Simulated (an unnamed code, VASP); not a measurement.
## Cross-check of TeMoS between VASP and the unnamed code

Aim: how closely do two programs agree when they are given the same cell, functional and k mesh? Of the first pair: The structure shown is the start of the unnamed-code relaxation below; VASP solves that cell, so the two are compared at the walk's first step.

Calculated with the unnamed code; plane waves, with VASP 6.6.1 beside it; PBEsol.

### 1. Starting point

The cell holds 3 atoms: 1 Mo, 1 S and 1 Te. Cell: a = 3.314 Å, b = 3.314 Å, c = 30.400 Å, α = 90.0°, β = 90.0°, γ = 120.0°. Vacuum lies along c.

### 2. The unnamed code: relaxation, PBEsol

The unnamed code runs on its PAW soft_1 files.

The two programs are compared at the cell with which this relaxation starts, whose forces are those of its first step.

File input.yaml:

```yaml
crystal:
  lattice:
    - [3.313896498, 0.0, 0.0]
    - [-1.656948249, 2.8699185528, 0.0]
    - [0.0, 0.0, 30.4]
  atoms:
    - { symbol: Mo, position: [0.3333333333, 0.6666666667, 0.3325630767] }
    - { symbol: S, position: [0.6666666667, 0.3333333333, 0.3808948008] }
    - { symbol: Te, position: [0.6666666667, 0.3333333333, 0.2700947541] }
  periodic: [true, true, false]
kpoints:
  mp_grid: { grid: [9, 9, 1] }
hamiltonian:
  xc: pbesol
  pseudopotentials: { kind: paw, paw: { folder: soft_1 }, xc_functional: pbe }
scf:
  occupations: { method: gaussian, width: 0.02 }
output:
  forces: true
  stress: true
  eigenvalues: true
relax:
  adjacent_minimum: "off"
  f_tol: 0.005
  max_steps: 80
  cell: { stress_2d_tol: 0.02 }
```

Run with:

```console
$ dft run input.yaml --threads 4 --pin off --max-ram 16384MiB --backend cpu --events-out ev --progress --plain --runs-dir out
```

Numbers of over 12 decimals in the logs are rounded to 6 here.

The log of the run:

```text
Engine: dft, x86_64-unknown-linux-gnu
Pseudopotentials: kind: paw
Pseudopotential: Mo, paw, valence charge 14, recommended cutoff 420 eV (normal), soft_1/Mo.paw
Pseudopotential: S, paw, valence charge 6, recommended cutoff 420 eV (normal), soft_1/S.paw
Pseudopotential: Te, paw, valence charge 16, recommended cutoff 420 eV (normal), soft_1/Te.paw
Functional definition: PBEsol
  exchange = pbesol_x
  correlation = pbesol_c
Crystal: 3 atoms, lattice volume = 289.123 Å³
Basis set: ecut = 420 eV, 5753 PW (Γ), exchange–correlation on 48×48×432 points (8 copies of the dense FFT grid, shifted against one another)
Bands: 22, of which v1, the nominal top of the filled ones, is band 18 counted from 1 (17 counted from 0)
Symmetry: 6 space group operations
Space group: P3m1 (ITA 156), of the structure as read, at distance tolerance 6.6e-5 Å
k-points: 12 of 81 (time reversal used)
Non-local potential: Mo, projectors of the file, l = 0: 3, l = 1: 2, l = 2: 2, l = 3: 1
Non-local potential: S, projectors of the file, l = 0: 2, l = 1: 2, l = 2: 1
Non-local potential: Te, projectors of the file, l = 0: 2, l = 1: 2, l = 2: 2, l = 3: 1
PAW form: soft (Blöchl's): semilocal exchange-correlation on the pseudo side does not see the compensation charge
PAW frozen core: Mo, regenerated for the run's functional, and the local potential with it (the file was generated under x = pbe(κ = 0.804, μ = 0.219515), c = pbe(β = 0.066725))
PAW frozen core: S, regenerated for the run's functional, and the local potential with it (the file was generated under x = pbe(κ = 0.804, μ = 0.219515), c = pbe(β = 0.066725))
PAW frozen core: Te, regenerated for the run's functional, and the local potential with it (the file was generated under x = pbe(κ = 0.804, μ = 0.219515), c = pbe(β = 0.066725))
PAW one-centre angular grid: Mo, 590 points (default); XC on 64 Gauss nodes
PAW one-centre angular grid: S, 110 points (default); XC on 64 Gauss nodes
PAW one-centre angular grid: Te, 590 points (default); XC on 64 Gauss nodes
Initial density: superposition of atomic densities (neutral atoms: chi_scale 0, normalization atom)
Initial wavefunctions: pseudopotential atomic-orbital guess
Functional: x = pbesol(κ = 0.804, μ = 0.123457), c = pbesol(β = 0.046)
SCF iter   1: F=—  HF=-12686.807565 eV  |F-HF|=—  |Δ(HF+E_count)|=         —  Δρ=3.14e-2  dr2=5.13e0  ethr=3.10e-3  ⟨swp⟩=19.2  Hψ=2618  notcnv=0
preconditioner: auto → Resta (q_TF=auto, 1.928 Å⁻¹)  ε∞=2.3  [insulator: Δε(μ)=1.584 eV  Ē_g=8.131 eV  σ=0.020 eV  W_gap=1.00  n_scr=18 (ndim 8)  ℏωp=9.3 eV  f_vac=0.751  D(μ)=0.00/eV (n_scr^D=0)  ε∞_Penn≈2.3  vacuum switching on, ρ_ref=4.8e-3 e/Å³]
SCF iter   2: F=—  HF=-12686.300270 eV  |F-HF|=—  |Δ(HF+E_count)|=   5.07e-1  Δρ=2.09e-2  dr2=6.16e0  ethr=3.10e-3  ⟨swp⟩=4.8  Hψ=823  notcnv=0
SCF iter   3: F=—  HF=-12685.712468 eV  |F-HF|=—  |Δ(HF+E_count)|=   5.88e-1  Δρ=9.10e-3  dr2=5.85e-1  ethr=3.10e-3  ⟨swp⟩=4.8  Hψ=649  notcnv=0
SCF iter   4: F=—  HF=-12685.667954 eV  |F-HF|=—  |Δ(HF+E_count)|=   4.45e-2  Δρ=6.39e-3  dr2=3.90e-1  ethr=1.62e-3  ⟨swp⟩=3.6  Hψ=496  notcnv=0
SCF iter   5: F=—  HF=-12685.630113 eV  |F-HF|=—  |Δ(HF+E_count)|=   3.78e-2  Δρ=2.19e-3  dr2=9.10e-3  ethr=1.08e-3  ⟨swp⟩=2.6  Hψ=353  notcnv=0
SCF iter   6: F=—  HF=-12685.634627 eV  |F-HF|=—  |Δ(HF+E_count)|=   4.51e-3  Δρ=1.19e-3  dr2=5.11e-3  ethr=2.53e-5  ⟨swp⟩=3.3  Hψ=705  notcnv=0
SCF iter   7: F=—  HF=-12685.633830 eV  |F-HF|=—  |Δ(HF+E_count)|=   7.98e-4  Δρ=5.16e-4  dr2=1.16e-3  ethr=1.42e-5  ⟨swp⟩=3.0  Hψ=597  notcnv=0
SCF iter   8: F=—  HF=-12685.633641 eV  |F-HF|=—  |Δ(HF+E_count)|=   1.89e-4  Δρ=1.92e-4  dr2=1.51e-4  ethr=3.23e-6  ⟨swp⟩=2.8  Hψ=428  notcnv=0
SCF iter   9: F=—  HF=-12685.633621 eV  |F-HF|=—  |Δ(HF+E_count)|=   1.97e-5  Δρ=5.46e-5  dr2=1.49e-5  ethr=4.19e-7  ⟨swp⟩=3.5  Hψ=537  notcnv=0
SCF iter  10: F=—  HF=-12685.633604 eV  |F-HF|=—  |Δ(HF+E_count)|=   1.75e-5  Δρ=6.90e-6  dr2=1.94e-7  ethr=4.14e-8  ⟨swp⟩=3.4  Hψ=530  notcnv=0
SCF iter  11: F=-12685.633604 eV  HF=-12685.633604 eV  |F-HF|=3.30e-8  |Δ(HF+E_count)|=   4.60e-8  Δρ=1.95e-6  dr2=4.22e-8  ethr=2.78e-10  ⟨swp⟩=12.0  Hψ=1803  notcnv=0
SCF 1 converged in 11 iterations: F = -12685.633604 eV  dr2 = 4.22e-8
  greatest PAW one-centre occupation: 0.999 electrons in one spin orbital (limit 2), on the Mo atom at site 0 (counted from 0), in its partial waves of l = 0
relax step   1: F+E_penalty+E_count = -12685.63360379 eV  Δ(F+E_penalty+E_count) = +0.000e0 eV  max|allowed force component| = 1.990e-2 eV/Å  Δτ_max = 0.0000 Å  P = -0.016 N/m  Ω = 289.123 Å³  fix = [c, alpha, beta]  reactions: c -0.000 N/m  (11 SCF iters, dr2 threshold 1.00e-7 eV, accepted)
[...]
relax step   2: F+E_penalty+E_count = -12685.63352253 eV  Δ(F+E_penalty+E_count) = +8.126e-5 eV  max|allowed force component| = 4.806e-2 eV/Å  Δτ_max = 0.0041 Å  P = +0.054 N/m  Ω = 289.268 Å³  energy of the carried Pulay correction = -6.728e-6 eV  fix = [c, alpha, beta]  (6 SCF iters, dr2 threshold 2.48e-8 eV, rejected (line search))
[...]
relax step   3: F+E_penalty+E_count = -12685.63361867 eV  Δ(F+E_penalty+E_count) = -1.488e-5 eV  max|allowed force component| = 3.192e-4 eV/Å  Δτ_max = 0.0013 Å  P = -0.001 N/m  Ω = 289.197 Å³  energy of the carried Pulay correction = -3.454e-6 eV  fix = [c, alpha, beta]  reactions: c -0.000 N/m  (10 SCF iters, accepted)
[...]
relax step   4: F+E_penalty+E_count = -12685.63362360 eV  Δ(F+E_penalty+E_count) = -4.928e-6 eV  max|allowed force component| = 3.208e-4 eV/Å  Δτ_max = 0.0000 Å  P = -0.001 N/m  Ω = 289.197 Å³  fix = [c, alpha, beta]  reactions: c -0.000 N/m  stress off target by 1.40e-3 N/m on what of the cell is left free  SCF on the basis re-selected at this cell (its energy is not comparable with the rows above)  (8 SCF iters)
basis re-selected at this cell: Δ(F+E_penalty+E_count) = -4.928e-6 eV, ΔP = +0.000 N/m vs the last step (what re-selecting the basis moved, of the pressure what is left beyond the Pulay correction that the steps carried, after the strain that the cell walked since its last selection, with what the two solves' SCF thresholds leave and, on support functions, any second-order correction that the steps lacked; it is no m [...]
SCF converged after 8 iterations
Free energy (F): -12685.633624 eV
Harris-Foulkes:  -12685.633624 eV  (|F-HF|=8.00e-10)
Internal energy: -12685.633624 eV  (E = F + TS)
E sigma→0 (E₀):  -12685.633624 eV
Fermi energy:    -4.620695 eV
--- Per-component energies (eV) ---
  E_band       = -975.130740
  E_kinetic    = 702.111006
  E_local      = -76874.690896  (includes V_loc(G=0)·N_el)
  E_nonlocal   = 254.341240
  E_hartree    = 37957.839627
  E_xc         = -385.282397
  E_vxc        = -404.409539  (∫ρ·V_xc dr)
  E_paw        = -8341.072629  (= ΣΔE_a)
  E_vpaw       = -568.161774  (= ΣTr[D̂ρ^β])
  E_aug_tail   = 0.000130  (compensation charges beyond the density's cutoff)
  E_ewald      = 34000.474234
  E_core_change = 0.646061  (= ΣΔE_core)
  E_smearing   = -0.000000  (= −TS)
  E_closure    = -0.000000  (closes the sum)
  Σ components = -12685.633624   (vs F -12685.633624, Δ=0.00e0)
--- Forces (eV/Å), atoms counted from 1 ---
  atom   1  Mo    -0.00000000     0.00000000     0.00022593
  atom   2  S      0.00000000    -0.00000000    -0.00032096
  atom   3  Te     0.00000000    -0.00000000     0.00009459
  max |Σ_I F_I| component: 4.34e-7 eV/Å
--- 2D stress c σ (N/m, compression-positive) ---
       -0.001398       0.000000       0.000000
        0.000000      -0.001398       0.000000
        0.000000       0.000000      -0.000000
  P = ½ c Tr σ = -0.0014 N/m
--- Band table (eV; the first three rows and the last of 12) ---
  k-point 0: bands = [... 14 lower, -7.8321, -6.1786, -6.1786, -5.2074, -2.5563, -2.5563, -1.4066, -1.4066]
  k-point 1: bands = [... 14 lower, -7.6703, -6.4364, -6.3195, -5.2653, -2.7886, -2.4849 (-2.4849°), -2.4340, -1.6290]
  k-point 2: bands = [... 14 lower, -7.8595, -6.9623, -6.3857, -5.7132, -3.6842, -2.8241, -2.6025, -1.5908]
  k-point 11: bands = [... 14 lower, -8.6695, -8.4199, -7.3106, -5.5705, -4.0337, -3.0417, -2.2372, -0.8516]
  ° read free of the cell's end (the report's vacuum.weakly_bound_levels)
--- Relaxed structure (3 steps of the walk, 2 accepted, 1 SCFs on fresh bases) ---
  F+E_penalty+E_count = -12685.63362360 eV   max|allowed force component| = 3.208e-4 eV/Å   (the final SCF, on the basis selected at the relaxed cell)
  cell:  # Å, volume = 289.1971 Å³
    - [3.314323, 0.0, 0]
    - [-1.657162, 2.870288, 0]
    - [0, 0, 30.4]
  atoms:
    - { symbol: Mo, position: [0.333333, 0.666667, 0.332551] }
    - { symbol: S, position: [0.666667, 0.333333, 0.380863] }
    - { symbol: Te, position: [0.666667, 0.333333, 0.270138] }
```

Elapsed: 6 s, on 4 threads of Intel Xeon 6975P-C (Granite Rapids), shared host; peak memory 0.65 GiB.

In the SCF lines HF is the Harris–Foulkes energy and dr2 the Hartree energy of the density residual, in eV; the loop may stop once dr2 is under the threshold and the program's other checks hold. Hψ counts applications of the Hamiltonian.

### 3. VASP: single point, PBEsol, start cell, pair 1

The same cell, functional, mesh and smearing now go to VASP, with its own data sets.

Lines of VASP's logs that name or quote its potential files are left out.

File INCAR:

```
SYSTEM = TeMoS
PREC = Accurate
ENCUT = 400
EDIFF = 1E-06
NELM = 120
ISMEAR = 0
SIGMA = 0.02
LREAL = .FALSE.
ALGO = Normal
GGA = PS
NBANDS = 19
LASPH = .TRUE.
LORBIT = 11
LWAVE = .FALSE.
LCHARG = .FALSE.
ISIF = 2
LDIPOL = .TRUE.
IDIPOL = 3
DIPOL = 0.5 0.5 0.328
LVHAR = .TRUE.
GGA_COMPAT = .FALSE.
EFERMI = MIDGAP
NELMDL = -8
KPAR = 2
```

File POSCAR:

```
TeMoS
1.0
    3.3138960000      0.0000000000      0.0000000000
   -1.6569480000      2.8699190000      0.0000000000
    0.0000000000      0.0000000000     30.4000000000
Mo S Te
1 1 1
Direct
    0.3333332753      0.6666665505      0.3325630921
    0.6666666086      0.3333332172      0.3808948026
    0.6666666086      0.3333332172      0.2700947697
```

File KPOINTS:

```
Automatic mesh
0
Gamma
9 9 1
0 0 0
```

The projector-augmented-wave data sets are Mo_sv, S and Te (PBE family, release 64).

Run with:

```console
$ mpirun -np 2 vasp_std
```

The log of the run:

```text
[banner, memory and clock lines left out]
running    2 mpi-ranks, on    1 nodes
 distrk:  each k-point on    1 cores,    2 groups
 distr:  one band on    1 cores,    1 groups

 POSCAR found type information on POSCAR MoS Te
 POSCAR found :  3 types and       3 ions
|                                                                             |
|               ----> ADVICE to this user running VASP <----                  |
|                                                                             |
|     You enforced a specific xc type in the INCAR file but a different       |
|     [... a line on the potential file left out ...]
|     I HOPE YOU KNOW WHAT YOU ARE DOING!                                     |
|                                                                             |

 LDA part: xc-table for (Slater+PW92), standard interpolation
 POSCAR, INCAR and KPOINTS ok, starting setup
 FFT: planning ... GRIDC
 FFT: planning ... GRID_SOFT
 FFT: planning ... GRID
 WAVECAR not read
 entering main loop
       N       E                     dE             d eps       ncg     rms          rms(c)
DAV:   1     0.124866722689E+03    0.12487E+03   -0.11597E+04   648   0.832E+02
DAV:   2    -0.116552911647E+02   -0.13652E+03   -0.13307E+03   649   0.187E+02
DAV:   3    -0.223411473419E+02   -0.10686E+02   -0.10632E+02   609   0.493E+01
DAV:   4    -0.225181941658E+02   -0.17705E+00   -0.17665E+00   688   0.674E+00
DAV:   5    -0.225193820284E+02   -0.11879E-02   -0.11876E-02   598   0.552E-01
DAV:   6    -0.225194187643E+02   -0.36736E-04   -0.36736E-04   708   0.795E-02
DAV:   7    -0.225194190377E+02   -0.27336E-06   -0.27324E-06   617   0.646E-03
DAV:   8    -0.225194190434E+02   -0.56934E-08   -0.55142E-08   505   0.884E-04    0.206E+01
DAV:   9    -0.215801835783E+02    0.93924E+00   -0.70766E+00   537   0.169E+01    0.789E+00
DAV:  10    -0.215125273897E+02    0.67656E-01   -0.40167E+00   529   0.106E+01    0.481E+00
DAV:  11    -0.213348715344E+02    0.17766E+00   -0.14264E+00   486   0.647E+00    0.172E+00
DAV:  12    -0.213233966403E+02    0.11475E-01   -0.72647E-02   528   0.156E+00    0.809E-01
DAV:  13    -0.213214330450E+02    0.19636E-02   -0.97579E-03   541   0.697E-01    0.475E-01
DAV:  14    -0.213206235909E+02    0.80945E-03   -0.34786E-03   558   0.313E-01    0.147E-01
[...]
DAV:  20    -0.213211364740E+02   -0.52359E-04   -0.35835E-06   538   0.967E-03    0.132E-02
DAV:  21    -0.213211586368E+02   -0.22163E-04   -0.39456E-07   390   0.359E-03    0.127E-02
DAV:  22    -0.213211925237E+02   -0.33887E-04   -0.14296E-06   429   0.532E-03    0.435E-03
DAV:  23    -0.213212079889E+02   -0.15465E-04   -0.65630E-07   438   0.292E-03    0.542E-03
DAV:  24    -0.213212141927E+02   -0.62038E-05   -0.10616E-07   373   0.183E-03    0.207E-03
DAV:  25    -0.213212192695E+02   -0.50767E-05   -0.12510E-07   387   0.116E-03    0.748E-04
DAV:  26    -0.213212232561E+02   -0.39866E-05   -0.89859E-08   379   0.983E-04    0.128E-03
DAV:  27    -0.213212242187E+02   -0.96258E-06   -0.89575E-09   304   0.403E-04
   1 F= -.21321224E+02 E0= -.21321224E+02  d E =0.000000E+00
```

Parts of OUTCAR (step 3):

```text
ion  position               nearest neighbor table
   1  0.333  0.667  0.333-   2 2.41   2 2.41   2 2.41   3 2.70   3 2.70   3 2.70
   2  0.667  0.333  0.381-   1 2.41   1 2.41   1 2.41
   3  0.667  0.333  0.270-   1 2.70   1 2.70   1 2.70

  LATTYP: Found a hexagonal cell.
 ALAT       =     3.3138960000
 C/A-ratio  =     9.1734924693

 Subroutine GETGRP returns: Found  6 space group operations
 (whereof  6 operations were pure point group operations)

The static configuration has the point symmetry C_3v.

 Found     12 irreducible k-points:

   k-points           NKPTS =     12   k-points in BZ     NKDIM =     12   number of bands    NBANDS=     19

   dimension x,y,z NGX =    24 NGY =   24 NGZ =  200
   dimension x,y,z NGXF=    48 NGYF=   48 NGZF=  400

   ENCUT  =  400.0 eV  29.40 Ry    5.42 a.u.   5.40  5.40 49.57*2*pi/ulx,y,z

   NELECT =      26.0000    total number of electrons

 k-points in reciprocal lattice and weights: Automatic mesh
   0.00000000  0.00000000  0.00000000       0.012
   0.11111111 -0.00000000  0.00000000       0.074
   0.22222222 -0.00000000  0.00000000       0.074
   0.33333333 -0.00000000  0.00000000       0.074
   0.44444444 -0.00000000  0.00000000       0.074
   0.11111111  0.11111111  0.00000000       0.074
   0.22222222  0.11111111  0.00000000       0.148
   0.33333333  0.11111111  0.00000000       0.148
   0.44444444  0.11111111  0.00000000       0.074
   0.22222222  0.22222222  0.00000000       0.074
   0.33333333  0.22222222  0.00000000       0.148
   0.33333333  0.33333333  0.00000000       0.025

 dipolmoment           0.000000      0.000000      0.073840 electrons x Angstroem

 average (electrostatic) potential at core
       1 -83.7399       2 -93.7327       3 -96.5540

 E-fermi :  -1.7767

 k-point     1 :       0.0000    0.0000    0.0000
  band No.  band energies     occupation
    ...
      9      -5.1061      2.00000
     10      -4.9876      2.00000
     11      -3.3294      2.00000
     12      -3.3294      2.00000
     13      -2.3713      2.00000
     14       0.2877      0.00000
     15       0.2877      0.00000
     16       1.4569      0.00000
     17       1.4569      0.00000
     18       1.5423      0.00000
    ...

 k-point     2 :       0.1111   -0.0000    0.0000
  band No.  band energies     occupation
    ...
      9      -5.0331      2.00000
     10      -4.8267      2.00000
     11      -3.5873      2.00000
     12      -3.4705      2.00000
     13      -2.4292      2.00000
     14       0.0581      0.00000
     15       0.3594      0.00000
     16       0.4248      0.00000
     17       1.2329      0.00000
     18       1.8035      0.00000
    ...

 k-point     3 :       0.2222   -0.0000    0.0000
  band No.  band energies     occupation
    ...
      9      -5.2923      2.00000
     10      -5.0122      2.00000
     11      -4.1110      2.00000
     12      -3.5360      2.00000
     13      -2.8771      2.00000
     14      -0.8333      0.00000
     15       0.0251      0.00000
     16       0.2482      0.00000
     17       1.2647      0.00000
     18       2.4502      0.00000
    ...

  Total       -0.0664898     -0.0664898     -0.0927192      0.0000000      0.0000000      0.0000000
  in kB       -0.3684541     -0.3684543     -0.5138048      0.0000000      0.0000000      0.0000000
  external PRESSURE =      -0.4169044 kB  Pullay stress =       0.0000000 kB

  energy-cutoff  :      400.00
  volume of cell :      289.12
      direct lattice vectors                 reciprocal lattice vectors
     3.313896000  0.000000000  0.000000000     0.301759621  0.174220945  0.000000000
    -1.656948000  2.869919000  0.000000000     0.000000000  0.348441890  0.000000000
     0.000000000  0.000000000 30.400000000     0.000000000  0.000000000  0.032894737

 POSITION                                       TOTAL-FORCE (eV/Angst)
 -----------------------------------------------------------------------------------
      0.00000      1.91328     10.10992         0.000000      0.000000      0.011744
      1.65695      0.95664     11.57920        -0.000000     -0.000000     -0.002813
      1.65695      0.95664      8.21088        -0.000000     -0.000000     -0.008931
 -----------------------------------------------------------------------------------
    total drift:                               -0.000000      0.000886     -0.001014

  FREE ENERGIE OF THE ION-ELECTRON SYSTEM (eV)
  ---------------------------------------------------
  free  energy   TOTEN  =       -21.3212242187 eV

  energy  without entropy=      -21.3212242187  energy(sigma->0) =      -21.32122422

 vacuum level on the upper side and lower side of the slab         3.539         2.134

 total charge
# of ion       s       p       d       tot
------------------------------------------
    1        2.276   6.184   3.984  12.444
    2        1.351   2.314   0.000   3.665
    3        1.389   2.000   0.074   3.463
--------------------------------------------------
tot          5.016  10.498   4.058  19.572

[... 3 further parts left out ...]
```

This run has no spin polarisation, so a moment on Mo, if there is one, isn't seen.

### 4. Comparison

Known differences besides the potentials themselves: the unnamed code cuts the interaction across the vacuum, VASP repeats the sheet with a dipole correction (LDIPOL); the data sets hold 36 valence electrons in the unnamed code (on its PAW soft_1 files) and 26 in VASP; the cutoff is 420 eV in the unnamed code and 400 eV in VASP; the unnamed code makes its cores anew for this functional, VASP keeps those of its PBE data sets. Total energies have different zeros and are not compared.

The largest component of a force difference here is 29 meV/Å. Where the cell holds vacuum, a pressure given here is an average over it and none of the material.

### 5. Further runs

Further runs change the set-up of one program: the unnamed code's method, potentials or start, or VASP's data sets, cutoff or form of LDA. The table gives that difference for each run.

```tsv
run	r.m.s. force difference (meV/Å)
as above	12
VASP with the data sets Mo, S and Te_sv_GW and a cutoff of 520 eV	24
```

### 6. The unnamed code: relaxation, PBEsol

This run makes the geometry at which the two programs are then compared.

The structure compared here is the end of the unnamed-code relaxation.

This is the run of step 2 again, met here at its other cell.

(Part 1 of 2 ends here.)

[Lines on the potential files, build, host, timing and source positions are cut from VASP's logs without a mark.]

[Logs are printed without paths, hosts, clocks, repeated set-up lines and the standing remarks that a program may print on its own settings, such as how far it seeks lower states.]

[Hosts, paths, dates, database ids (printed as entryN), source tags and the programs' standing remarks are cut or masked in the printed files.]

[VASP runs that did not converge can be left out without a line of their own.]
